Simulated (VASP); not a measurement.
Data:

```
TiS2
1.0
    0.00000     4.90170     4.90170
    4.90170     0.00000     4.90170
    4.90170     4.90170     0.00000
Ti S
4 8
Direct
  0.12500   0.12500   0.62500
  0.12500   0.62500   0.12500
  0.12500   0.12500   0.12500
  0.62500   0.12500   0.12500
  0.37258   0.37258   0.37258
  0.36773   0.87742   0.87742
  0.37258   0.37258   0.88227
  0.87742   0.36773   0.87742
  0.88227   0.37258   0.37258
  0.87742   0.87742   0.87742
  0.37258   0.88227   0.37258
  0.87742   0.87742   0.36773
```

Method: r2SCAN meta-GGA, VASP's PBE PAW potentials (set 64) (plane waves; VASP). Run with 400 eV cut-off, 6×6×6 Γ-centred mesh, tetrahedra with Blöchl corrections, potentials Ti_sv S.

The cores are frozen, which limits the accuracy of field gradients.

Question: Give the principal components of the electric field gradient (V/Å²) and the asymmetry η at each nucleus.

Answer: 
| atom | Vxx | Vyy | Vzz | η |
|---|---|---|---|---|
| Ti1 | -4.6 | -4.6 | 9.2 | 0.00 |
| Ti2 | -4.6 | -4.6 | 9.2 | 0.00 |
| Ti3 | -4.6 | -4.6 | 9.2 | 0.00 |
| Ti4 | -4.6 | -4.6 | 9.2 | 0.00 |
| S5 | 6.8 | 6.8 | -13.5 | 0.00 |
| S6 | 6.8 | 6.8 | -13.5 | 0.00 |
| S7 | 6.8 | 6.8 | -13.5 | 0.00 |
| S8 | 6.8 | 6.8 | -13.5 | 0.00 |
| S9 | 6.8 | 6.8 | -13.5 | 0.00 |
| S10 | 6.8 | 6.8 | -13.5 | 0.00 |
| S11 | 6.8 | 6.8 | -13.5 | 0.00 |
| S12 | 6.8 | 6.8 | -13.5 | 0.00 |

The structure comes from a computed database's TiS2 entry (Fd-3m); how it stands against other phases isn't given here. It was relaxed first.
